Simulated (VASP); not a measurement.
These are PBE0 hybrid, VASP's PBE PAW potentials (set 64) (plane waves; VASP) values and carry that method's errors.

A VASP calculation is set up with these files.

### POSCAR
```
SiO2
1
    4.2699990000     0.0000000000     0.0000000000
    0.0000000000     4.2699990000     0.0000000000
    0.0000000000     0.0000000000     2.7169230000
Si O
2 4
Direct
  0.5000000000   0.5000000000   0.5000000000
  0.0000000000   0.0000000000   0.0000000000
  0.6931600000   0.6931600000   0.0000000000
  0.3068400000   0.3068400000   0.0000000000
  0.8068400000   0.1931600000   0.5000000000
  0.1931600000   0.8068400000   0.5000000000
```

INCAR:
```
! general
SYSTEM   = SiO2
PREC     = Accurate
ENCUT    = 400
LREAL    = F
LASPH    = T
ISYM     = 3

! electronic loop
EDIFF    = 1E-6
NELM     = 100
ALGO     = Normal

! smearing
ISMEAR   = 0
SIGMA    = 0.01

! functional
GGA      = PE
LHFCALC  = T
AEXX     = 0.25
HFRCUT   = -1
PRECFOCK = Fast

! ions
ISIF     = 2

! output
LWAVE    = F
LCHARG   = F
```

**KPOINTS**
```
K-points
0
gamma
 4 4 6
0.5 0.5 0.5
```

POTCAR, in this order: Si O (PBE.64 set). Program: vasp_std.

Output of the run:

OUTCAR:
```
 ion  position               nearest neighbor table
   1  0.500  0.500  0.500-   3 1.79   4 1.79   3 1.79   4 1.79   5 1.85   6 1.85
   2  0.000  0.000  0.000-   5 1.79   6 1.79   5 1.79   6 1.79   3 1.85   4 1.85
   3  0.693  0.693  0.000-   1 1.79   1 1.79   2 1.85
   4  0.307  0.307  0.000-   1 1.79   1 1.79   2 1.85
   5  0.807  0.193  0.500-   2 1.79   2 1.79   1 1.85
   6  0.193  0.807  0.500-   2 1.79   2 1.79   1 1.85
  LATTYP: Found a simple tetragonal cell.
 ALAT       =     4.2699990000
 C/A-ratio  =     0.6362818820
 Subroutine PRICEL returns:
 Original cell was already a primitive cell.
 Subroutine GETGRP returns: Found 16 space group operations
The static configuration has the point symmetry D_2h.
 The point group associated with its full space group is D_4h.
The dynamic configuration has the point symmetry D_2h.
 Subroutine INISYM returns: Found 16 space group operations
 Subroutine IBZKPT returns following result:
 Found      9 irreducible k-points:

 Following reciprocal coordinates:
            Coordinates               Weight
  0.125000  0.125000  0.083333      8.000000
  0.375000  0.125000  0.083333     16.000000
  0.375000  0.375000  0.083333      8.000000
  0.125000  0.125000  0.250000      8.000000
  0.375000  0.125000  0.250000     16.000000
  0.375000  0.375000  0.250000      8.000000
  0.125000  0.125000  0.416667      8.000000
  0.375000  0.125000  0.416667     16.000000
  0.375000  0.375000  0.416667      8.000000
 Subroutine IBZKPT_HF returns following result:
   k-points           NKPTS =      9   k-points in BZ     NKDIM =     96   number of bands    NBANDS=     20
   number of dos      NEDOS =    301   number of ions     NIONS =      6
   total plane-waves  NPLWV =  14112
   dimension x,y,z NGX =    28 NGY =   28 NGZ =   18
   dimension x,y,z NGXF=    56 NGYF=   56 NGZF=   36
   ions per type =               2   4
   PREC   = accura    normal or accurate (medium, high low for compatibility)
   ISTART =      0    job   : 0-new  1-cont  2-samecut
   ICHARG =      2    charge: 1-file 2-atom 10-const
   ISPIN  =      1    spin polarized calculation?
   LNONCOLLINEAR =      F non collinear calculations
   LSORBIT =      F    spin-orbit coupling
   INIWAV =      1    electr: 0-lowe 1-rand  2-diag
   ENCUT  =  400.0 eV  29.40 Ry    5.42 a.u.   6.96  6.96  4.43*2*pi/ulx,y,z
   NELM   =    100;   NELMIN=  2; NELMDL= -5     # of ELM steps
   EDIFF  = 0.1E-05   stopping-criterion for ELM
   LREAL  =      F    real-space projection
   NLSPLINE    = F    spline interpolate recip. space projectors
   LMAXMIX     =    2 max onsite mixed and CHGCAR
   VOSKOWN=      0    Vosko Wilk Nusair interpolation
   EDIFFG = 0.1E-04   stopping-criterion for IOM
   NSW    =      0    number of steps for IOM
   NBLOCK =      1;   KBLOCK =      1    inner block; outer block
   IBRION =     -1    ionic relax: 0-MD 1-quasi-New 2-CG
   NFREE  =      0    steps in history (QN), initial steepest desc. (CG)
   ISIF   =      2    stress and relaxation
   ISYM   =      3    0-nonsym 1-usesym 2-fastsym
   TEIN   =    0.0    initial temperature
   TEBEG  =    0.0;   TEEND  =   0.0 temperature during run
   SMASS  =  -3.00    Nose mass-parameter (am)
   PSTRESS=    0.0 pullay stress
   NELECT =      32.0000    total number of electrons
   EFERMI =   0.00;   METHOD = LEGACY
   ISMEAR =     0;   SIGMA  =   0.01  broadening in eV -4-tet -1-fermi 0-gaus
   IALGO  =     38    algorithm
   LDIAG  =      T    sub-space diagonalisation (order eigenvalues)
   IMIX   =      1    mixing-type and parameters
     AMIX     =   0.40;   BMIX     =  1.00
     AMIX_MAG =   1.60;   BMIX_MAG =  1.00
     AMIN     =   0.10
   GGA     = PE    functional components
   VOSKOWN =     0    Vosko Wilk Nusair interpolation
   LHFCALC =     T    Hartree Fock is set to
...
```

OSZICAR:
```
       N       E                     dE             d eps       ncg     rms          rms(c)
DAV:   1    -0.273027071363E+03   -0.27303E+03   -0.15555E+04   360   0.123E+03
DAV:   2    -0.456927155960E+03   -0.18390E+03   -0.17316E+03   472   0.290E+02
DAV:   3    -0.463675751016E+03   -0.67486E+01   -0.67255E+01   432   0.609E+01
DAV:   4    -0.463733201552E+03   -0.57451E-01   -0.57388E-01   424   0.637E+00
DAV:   5    -0.660166859307E+02    0.39772E+03   -0.33705E+00   392   0.164E+01    0.187E+01
DAV:   6    -0.598976700634E+02    0.61190E+01   -0.16861E+01   396   0.310E+01    0.107E+01
DAV:   7    -0.604596971999E+02   -0.56203E+00   -0.33993E+00   412   0.125E+01    0.510E+00
DAV:   8    -0.604592371811E+02    0.46002E-03   -0.58235E-02   428   0.204E+00    0.256E+00
DAV:   9    -0.604303114520E+02    0.28926E-01   -0.70009E-02   416   0.224E+00    0.119E+00
DAV:  10    -0.604304193967E+02   -0.10794E-03   -0.12887E-02   416   0.945E-01    0.657E-01
DAV:  11    -0.604297801389E+02    0.63926E-03   -0.39434E-04   416   0.216E-01    0.390E-01
DAV:  12    -0.604295569754E+02    0.22316E-03   -0.45902E-04   420   0.172E-01    0.231E-01
DAV:  13    -0.604295641784E+02   -0.72030E-05   -0.11868E-04   420   0.950E-02    0.140E-01
DAV:  14    -0.604295796632E+02   -0.15485E-04   -0.24816E-05   416   0.554E-02    0.853E-02
DAV:  15    -0.604295909708E+02   -0.11308E-04   -0.10769E-05   420   0.380E-02    0.524E-02
DAV:  16    -0.604295976933E+02   -0.67226E-05   -0.41556E-06   400   0.234E-02    0.328E-02
DAV:  17    -0.604296011167E+02   -0.34234E-05   -0.15878E-06   260   0.144E-02    0.206E-02
DAV:  18    -0.604296027649E+02   -0.16482E-05   -0.81363E-07   232   0.106E-02    0.133E-02
DAV:  19    -0.604296035310E+02   -0.76614E-06   -0.29331E-07   244   0.624E-03
   1 F= -.60429604E+02 E0= -.60429604E+02  d E =-.936451E-16
```

File OUTCAR:
```
------------------------ aborting loop because EDIFF is reached ----------------------------------------
  FORCE on cell =-STRESS in cart. coord.  units (eV):
  Direction    XX          YY          ZZ          XY          YZ          ZX
  --------------------------------------------------------------------------------------
  Total       -7.6497439     -7.6497439     -8.7530128     -0.0000000      0.0000000      0.0000000
  in kB     -247.4141899   -247.4141899   -283.0969998     -0.0000000      0.0000000      0.0000000
  external PRESSURE =    -259.3084599 kB  Pullay stress =       0.0000000 kB
  volume of cell :       49.54
      direct lattice vectors                 reciprocal lattice vectors
     4.269999000  0.000000000  0.000000000     0.234192092  0.000000000  0.000000000
     0.000000000  4.269999000  0.000000000     0.000000000  0.234192092  0.000000000
     0.000000000  0.000000000  2.716923000     0.000000000  0.000000000  0.368063431
 POSITION                                       TOTAL-FORCE (eV/Angst)
 -----------------------------------------------------------------------------------
      2.13500      2.13500      1.35846         0.000000     -0.000000     -0.000000
      0.00000      0.00000      0.00000         0.000000     -0.000000     -0.000000
      2.95979      2.95979      0.00000        -0.251618     -0.251618      0.000000
      1.31021      1.31021      0.00000         0.251618      0.251618     -0.000000
      3.44521      0.82479      1.35846         0.251618     -0.251618      0.000000
      0.82479      3.44521      1.35846        -0.251618      0.251618     -0.000000
 -----------------------------------------------------------------------------------
    total drift:                               -0.000000     -0.000000      0.000000
  FREE ENERGIE OF THE ION-ELECTRON SYSTEM (eV)
  ---------------------------------------------------
  free  energy   TOTEN  =       -60.4296035310 eV

  energy  without entropy=      -60.4296035310  energy(sigma->0) =      -60.42960353

  exchange ACFDT corr.  =         0.00000000  see jH, gK, PRB 81, 115126
```
(Selected blocks of OUTCAR.)

At this cut-off the stress carries a Pulay error, which pulls relaxed volumes low.

The structure is rutile-type SiO2 (stishovite), from a computed database's entry with the cell scaled; how it stands against other phases isn't given here. The cell was not relaxed at this level and is stretched: the large negative pressure means that it would shrink if let go. The run is one of a series of settings (KPOINTS 4×4×6 Γ-centred mesh shifted by (0.5, 0.5, 0.5) against the base run), some of them coarse on purpose.
